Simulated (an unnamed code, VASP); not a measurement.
# InAs (honeycomb InAs, 3 layers, AB stacking): VASP beside the unnamed code, part 2 of 2

One calculation is typed for both programs; each brings its own data sets. How far apart do they land? Of the first pair: The structure shown is the start of the unnamed-code relaxation below; VASP solves that cell, so the two are compared at the walk's first step.

VASP 6.6.1 and the unnamed code.

So far: The structure; the unnamed code: relaxation, PBE with D3(BJ).

### Step 3. VASP: single point, PBE with D3(BJ), start cell, pair 1

Level of this step: PBE with D3(BJ); plane waves and PAW (As, In_d) (VASP).

The same cell, functional, mesh and smearing now go to VASP, with its own data sets.

Lines of VASP's logs that name or quote its potential files are left out.

File INCAR:

```
SYSTEM = InAs
PREC = Accurate
ENCUT = 400
EDIFF = 1E-06
NELM = 120
ISMEAR = -1
SIGMA = 0.05
LREAL = .FALSE.
ALGO = Normal
GGA = PE
IVDW = 12
NBANDS = 33
LORBIT = 11
LWAVE = .FALSE.
LCHARG = .FALSE.
ISIF = 2
LDIPOL = .TRUE.
IDIPOL = 3
DIPOL = 0.5 0.5 0.5
LVHAR = .TRUE.
LASPH = .TRUE.
GGA_COMPAT = .FALSE.
NELMDL = -8
KPAR = 2
```

File POSCAR:

```
InAs
1.0
    4.3600000000      0.0000000000      0.0000000000
   -2.1800000000      3.7758710000      0.0000000000
    0.0000000000      0.0000000000     25.5800000000
As In
3 3
Direct
    0.6666667108      0.3333334216      0.3322908522
    0.0000000000      0.0000000000      0.4870992963
    0.6666667108      0.3333334216      0.6419077404
    0.3333332892      0.6666665784      0.3580922596
    0.6666667108      0.3333334216      0.5129007037
    0.3333332892      0.6666665784      0.6677091478
```

File KPOINTS:

```
Automatic mesh
0
Gamma
6 6 1
0 0 0
```

Potentials, in the order of the species: As and In_d (PBE family, release 64).

On the command line:

```
> mpirun -np 2 vasp_std
```

Numbers of over 12 decimals in the logs are rounded to 6 here.

The log of the run:

```text
[banner, memory and clock lines left out]
running    2 mpi-ranks, on    1 nodes
 distrk:  each k-point on    1 cores,    2 groups
 distr:  one band on    1 cores,    1 groups

 POSCAR found type information on POSCAR AsIn
 POSCAR found :  2 types and       6 ions
 LDA part: xc-table for (Slater+PW92), standard interpolation
 POSCAR, INCAR and KPOINTS ok, starting setup
 FFT: planning ... GRIDC
 FFT: planning ... GRID_SOFT
 FFT: planning ... GRID
 WAVECAR not read
 entering main loop
       N       E                     dE             d eps       ncg     rms          rms(c)
DAV:   1     0.401789144648E+03    0.40179E+03   -0.20199E+04   502   0.116E+03
DAV:   2     0.179780522260E+02   -0.38381E+03   -0.37932E+03   532   0.319E+02
DAV:   3    -0.207180791395E+02   -0.38696E+02   -0.38511E+02   571   0.139E+02
DAV:   4    -0.222669322401E+02   -0.15489E+01   -0.15461E+01   546   0.322E+01
DAV:   5    -0.223359250283E+02   -0.68993E-01   -0.68986E-01   649   0.557E+00
DAV:   6    -0.223379614724E+02   -0.20364E-02   -0.20364E-02   770   0.904E-01
DAV:   7    -0.223379976188E+02   -0.36146E-04   -0.36146E-04   722   0.107E-01
DAV:   8    -0.223379990467E+02   -0.14279E-05   -0.14280E-05   610   0.198E-02    0.717E+00
DAV:   9    -0.210990819602E+02    0.12389E+01   -0.51622E+00   675   0.246E+01    0.425E+00
DAV:  10    -0.213235030983E+02   -0.22442E+00   -0.77704E+00   559   0.745E+00    0.208E+00
DAV:  11    -0.210626196427E+02    0.26088E+00   -0.10430E+00   656   0.661E+00    0.779E-01
DAV:  12    -0.210348616363E+02    0.27758E-01   -0.57087E-01   587   0.395E+00    0.601E-01
DAV:  13    -0.210305258980E+02    0.43357E-02   -0.98678E-02   603   0.161E+00    0.504E-01
DAV:  14    -0.210294163768E+02    0.11095E-02   -0.23190E-02   634   0.643E-01    0.355E-01
[...]
DAV:  23    -0.210286282392E+02   -0.17793E-04   -0.24815E-06   427   0.881E-03    0.408E-03
DAV:  24    -0.210286618294E+02   -0.33590E-04   -0.52176E-06   419   0.779E-03    0.298E-03
DAV:  25    -0.210286781342E+02   -0.16305E-04   -0.10160E-06   419   0.374E-03    0.255E-03
DAV:  26    -0.210286938264E+02   -0.15692E-04   -0.71008E-07   379   0.294E-03    0.996E-04
DAV:  27    -0.210287015641E+02   -0.77377E-05   -0.48668E-07   368   0.246E-03    0.519E-04
DAV:  28    -0.210287085106E+02   -0.69466E-05   -0.31184E-07   332   0.147E-03    0.517E-04
DAV:  29    -0.210287127871E+02   -0.42764E-05   -0.20010E-07   333   0.104E-03    0.468E-04
DAV:  30    -0.210287136154E+02   -0.82832E-06   -0.25671E-08   350   0.623E-04
   1 F= -.22341068E+02 E0= -.22336588E+02  d E =-.895927E-02
```

Parts of OUTCAR (step 3):

```text
ion  position               nearest neighbor table
   1  0.667  0.333  0.332-   4 2.60   4 2.60   4 2.60
   2  0.000  0.000  0.487-   5 2.60   5 2.60   5 2.60
   3  0.667  0.333  0.642-   6 2.60   6 2.60   6 2.60   5 3.30
   4  0.333  0.667  0.358-   1 2.60   1 2.60   1 2.60
   5  0.667  0.333  0.513-   2 2.60   2 2.60   2 2.60   3 3.30
   6  0.333  0.667  0.668-   3 2.60   3 2.60   3 2.60

  LATTYP: Found a hexagonal cell.
 ALAT       =     4.3600000000
 C/A-ratio  =     5.8669724771

 Subroutine GETGRP returns: Found  6 space group operations
 (whereof  6 operations were pure point group operations)

The static configuration has the point symmetry C_3v.

 Found      7 irreducible k-points:

   k-points           NKPTS =      7   k-points in BZ     NKDIM =      7   number of bands    NBANDS=     33

   dimension x,y,z NGX =    28 NGY =   28 NGZ =  168
   dimension x,y,z NGXF=    56 NGYF=   56 NGZF=  336

   ENCUT  =  400.0 eV  29.40 Ry    5.42 a.u.   7.11  7.11 41.71*2*pi/ulx,y,z

   NELECT =      54.0000    total number of electrons

 k-points in reciprocal lattice and weights: Automatic mesh
   0.00000000  0.00000000  0.00000000       0.028
   0.16666667  0.00000000  0.00000000       0.167
   0.33333333  0.00000000  0.00000000       0.167
   0.50000000  0.00000000  0.00000000       0.083
   0.16666667  0.16666667  0.00000000       0.167
   0.33333333  0.16666667  0.00000000       0.333
   0.33333333  0.33333333  0.00000000       0.056

 dipolmoment           0.000000      0.000000     -0.193853 electrons x Angstroem

 average (electrostatic) potential at core
       1 -54.5317       2 -54.7845       3 -55.6957       4-101.6683       5-101.9162
       6-102.7570

 E-fermi :  -0.9044

 k-point     1 :       0.0000    0.0000    0.0000
  band No.  band energies     occupation
    ...
     24      -1.2742      1.99877
     25      -1.2742      1.99877
     26      -1.0238      1.83182
     27      -0.9713      1.58407
     28      -0.9713      1.58403
     29      -0.3250      0.00002
     30      -0.1690      0.00000
     31       1.0251      0.00000
     32       2.6912      0.00000
     33       2.8477      0.00000

 k-point     2 :       0.1667    0.0000    0.0000
  band No.  band energies     occupation
    ...
     23      -2.5297      2.00000
     24      -2.4348      2.00000
     25      -1.6727      2.00000
     26      -1.5618      2.00000
     27      -1.3292      1.99959
     28      -0.0469      0.00000
     29       0.8079      0.00000
     30       1.1450      0.00000
     31       1.3014      0.00000
     32       2.5104      0.00000
    ...

 k-point     3 :       0.3333    0.0000    0.0000
  band No.  band energies     occupation
    ...
     23      -3.1166      2.00000
     24      -2.2768      2.00000
     25      -2.2283      2.00000
     26      -1.8991      2.00000
     27      -1.3294      1.99959
     28      -0.1963      0.00000
     29       0.6368      0.00000
     30       0.9240      0.00000
     31       1.3944      0.00000
     32       2.2215      0.00000
    ...

 Edisp (eV)   -1.31235

  Total      -0.45244    -0.45244    -1.80405     0.00000     0.00000     0.00000
  in kB      -1.72134    -1.72134    -6.86367     0.00000     0.00000     0.00000
  external pressure =       -3.44 kB  Pullay stress =        0.00 kB

  energy-cutoff  :      400.00
  volume of cell :      421.12
      direct lattice vectors                 reciprocal lattice vectors
     4.360000000  0.000000000  0.000000000     0.229357798  0.132419778  0.000000000
    -2.180000000  3.775871000  0.000000000     0.000000000  0.264839556  0.000000000
     0.000000000  0.000000000 25.580000000     0.000000000  0.000000000  0.039093041

 POSITION                                       TOTAL-FORCE (eV/Angst)
 -----------------------------------------------------------------------------------
      2.18000      1.25862      8.50000        -0.000000      0.000000     -0.055049
      0.00000      0.00000     12.46000         0.000000      0.000000     -0.234241
      2.18000      1.25862     16.42000        -0.000000     -0.000000     -0.219388
      0.00000      2.51725      9.16000         0.000000      0.000000      0.209079
      2.18000      1.25862     13.12000         0.000000      0.000000      0.452244
      0.00000      2.51725     17.08000        -0.000000      0.000000     -0.152645
 -----------------------------------------------------------------------------------
    total drift:                                0.000001      0.000051     -0.001743

  FREE ENERGIE OF THE ION-ELECTRON SYSTEM (eV)
  ---------------------------------------------------
  free  energy   TOTEN  =       -22.3410681072 eV

  energy  without entropy=      -22.3321088398  energy(sigma->0) =      -22.33658847

 vacuum level on the upper side and lower side of the slab         2.440         4.570

 total charge
# of ion       s       p       d       tot
------------------------------------------
    1        1.246   1.486   0.017   2.750
    2        1.245   1.493   0.018   2.757
    3        1.254   1.483   0.019   2.755
    4        0.896   0.617   9.871  11.385
    5        0.884   0.637   9.874  11.395
    6        0.915   0.621   9.868  11.405
--------------------------------------------------
tot          6.441   6.338  29.668  42.446

[... 3 further parts left out ...]
```

### Step 4. Comparison

Known differences besides the potentials themselves: the data sets hold 84 valence electrons in the unnamed code (on its default PAW (the set named soft_2) files) and 54 in VASP; the cutoff is 420 eV in the unnamed code and 400 eV in VASP. Total energies have different zeros and are not compared.

Forces (eV/Å; atoms numbered as in POSCAR):

| atom | unnamed code x, y, z | VASP x, y, z |
| --- | --- | --- |
| As1 | 0.000, 0.000, -0.053 | 0.000, 0.000, -0.055 |
| As2 | 0.000, 0.000, -0.230 | 0.000, 0.000, -0.234 |
| As3 | 0.000, 0.000, -0.214 | 0.000, 0.000, -0.219 |
| In4 | 0.000, 0.000, 0.207 | 0.000, 0.000, 0.209 |
| In5 | 0.000, 0.000, 0.448 | 0.000, 0.000, 0.452 |
| In6 | 0.000, 0.000, -0.157 | 0.000, 0.000, -0.153 |

The forces differ by 2.3 meV/Å r.m.s., which is 1.6 % of the r.m.s. force of 0.145 eV/Å (both taken over all components). Where the cell holds vacuum, a pressure given here is an average over it and none of the material.

### Step 5. The unnamed code: relaxation, PBE with D3(BJ)

This run makes the geometry at which the two programs are then compared.

The structure compared here is the end of the unnamed-code relaxation.

This is the run of step 2 again, met here at its other cell.

### Step 6. VASP: single point, PBE with D3(BJ), cell relaxed in part, pair 2

The same cell, functional, mesh and smearing now go to VASP, with its own data sets.

INCAR, as its differences from that of step 3:

```diff
@@ -2,3 +2,3 @@
 PREC = Accurate
-ENCUT = 400
+ENCUT = 500
 EDIFF = 1E-06
```

File POSCAR:

```
InAs
1.0
    4.3408960371      0.0000000000      0.0000000000
   -2.1704480185      3.7593262433      0.0000000000
    0.0000000000      0.0000000000     25.5800000000
As In
3 3
Direct
    0.6666666667      0.3333333333      0.3490858187
    0.0000000000      0.0000000000      0.4817064156
    0.6666666667      0.3333333333      0.6249192243
    0.3333333333      0.6666666667      0.3787095128
    0.6666666667      0.3333333333      0.5143021674
    0.3333333333      0.6666666667      0.6512768612
```

KPOINTS is that of step 3.

On the command line:

```
> mpirun -np 2 vasp_std
```

The log of the run:

```text
[... set-up lines as in an earlier step ...]
 entering main loop
       N       E                     dE             d eps       ncg     rms          rms(c)
DAV:   1     0.425258754423E+03    0.42526E+03   -0.21882E+04   510   0.134E+03
DAV:   2     0.219887634985E+02   -0.40327E+03   -0.39737E+03   535   0.334E+02
DAV:   3    -0.205762524467E+02   -0.42565E+02   -0.42201E+02   554   0.143E+02
DAV:   4    -0.224110934371E+02   -0.18348E+01   -0.18325E+01   538   0.344E+01
[...]
DAV:  34    -0.210780952883E+02   -0.23402E-05   -0.24732E-06   388   0.461E-03    0.120E-03
DAV:  35    -0.210780963160E+02   -0.10278E-05   -0.42879E-07   352   0.232E-03    0.795E-04
DAV:  36    -0.210780966405E+02   -0.32449E-06   -0.63589E-08   358   0.127E-03
   1 F= -.22539146E+02 E0= -.22533755E+02  d E =-.107826E-01
```

From OUTCAR (step 6):

```text
 Edisp (eV)   -1.46105

  Total       0.06572     0.06572    -0.00733     0.00000    -0.00000     0.00000
  in kB       0.25223     0.25223    -0.02812     0.00000    -0.00000     0.00000
  external pressure =        0.16 kB  Pullay stress =        0.00 kB

 POSITION                                       TOTAL-FORCE (eV/Angst)
 -----------------------------------------------------------------------------------
      2.17045      1.25311      8.92962         0.000000      0.000000     -0.003965
      0.00000      0.00000     12.32205         0.000000     -0.000000     -0.006095
      2.17045      1.25311     15.98543        -0.000000      0.000000     -0.008277
     -0.00000      2.50622      9.68739        -0.000000     -0.000000      0.001321
      2.17045      1.25311     13.15585        -0.000000      0.000000      0.010171
     -0.00000      2.50622     16.65966        -0.000000      0.000000      0.006844
 -----------------------------------------------------------------------------------
    total drift:                                0.000000     -0.000000     -0.000925

  FREE ENERGIE OF THE ION-ELECTRON SYSTEM (eV)
  ---------------------------------------------------
  free  energy   TOTEN  =       -22.5391459502 eV

  energy  without entropy=      -22.5283633651  energy(sigma->0) =      -22.53375466

[... 1 part as in an earlier step ...]

[... 2 further parts left out ...]
[key lines of the parts left out:]
E-fermi :  -0.7578
```

### Step 7. Side by side

What differs besides the data sets and the points named for the pairs above, as far as they apply: the data sets hold 84 valence electrons in the unnamed code (on its default PAW (the set named soft_2) files) and 54 in VASP; the cutoff is 420 eV in the unnamed code and 500 eV in VASP; the unnamed code's pressure holds a Pulay correction, VASP's none. Total energies have different zeros and are not compared.

The two programs side by side:

| quantity | unnamed code | VASP | difference |
| --- | --- | --- | --- |
| pressure (GPa) | 0.00 | 0.02 | -0.02 |
| work function, lower of the two faces (eV) | 3.19 | 3.20 | -0.01 |
| work function, higher of the two faces (eV) | 5.45 | 5.44 | 0.00 |

The largest component of a force difference here is 8 meV/Å. Where the cell holds vacuum, a pressure given here is an average over it and none of the material.

### Step 8. Results

| Property | Result |
| --- | --- |
| r.m.s. force difference (single point, PBE with D3(BJ), start cell, pair 1) | 2.3 meV/Å |
| difference in work function, lower of the two faces (single point, PBE with D3(BJ), cell relaxed in part, pair 2) | -0.0055 eV |

**Reading.** The r.m.s. force difference is 2.3 meV/Å (single point, PBE with D3(BJ), start cell, pair 1), within the 12 meV/Å picked in this series as the mark of a large difference. The data sets hold unlike numbers of valence electrons (84 in the unnamed code and 54 in VASP), so part of the differences may come from the potentials. How closely two codes agree says nothing of how well the functional describes the real material.

[Lines on the potential files, build, host, timing and source positions are cut from VASP's logs without a mark.]

[Logs are printed without paths, hosts, clocks, repeated set-up lines and the standing remarks that a program may print on its own settings, such as how far it seeks lower states.]

[Hosts, paths, dates, database ids (printed as entryN), source tags and the programs' standing remarks are cut or masked in the printed files.]

[VASP runs that did not converge can be left out without a line of their own.]
